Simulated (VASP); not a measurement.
A convergence study with VASP on Ir (fcc): a few settings are varied, all else stays as given below, so the limit is that of these other settings. The cell's lengths are 1 % over those of the tabulated start, so it is off equilibrium.

```xyz
1
Lattice="0.0000 1.9392 1.9392 1.9392 0.0000 1.9392 1.9392 1.9392 0.0000" Properties=species:S:1:pos:R:3 pbc="T T T"
Ir     0.0000     0.0000     0.0000
```

Level of theory: PBE GGA, VASP's PBE PAW potentials (set 64) (plane waves; VASP). The last row used: 900 eV cut-off, 14×14×14 Γ-centred mesh, first-order Methfessel-Paxton smearing of 0.10 eV, potentials Ir.

Unless said otherwise, spin-orbit coupling is left out, though it shifts the bands of the heavy elements here. Energies of different potentials or hybrids have different zeros.

```
setting      E (eV/atom)  pressure (GPa)  plane waves
-----------  -----------  --------------  -----------
ENCUT = 300      -8.8388           -2.32          190
ENCUT = 400      -8.8383           -1.36          283
ENCUT = 520            ?               ?          411
ENCUT = 700      -8.8388           -1.36          636
ENCUT = 900            ?           -1.36          934
```

**Question.** What belongs in the gaps?

**Answer.** 
- ENCUT = 520, E (eV/atom): -8.8386
- ENCUT = 520, pressure (GPa): -1.43
- ENCUT = 900, E (eV/atom): -8.8387

Left out are rungs that failed or repeat a setting and relaxations that didn't move; long series are thinned to 24 rows.

The compound is Ir in the fcc structure. The cell was not relaxed at this level.
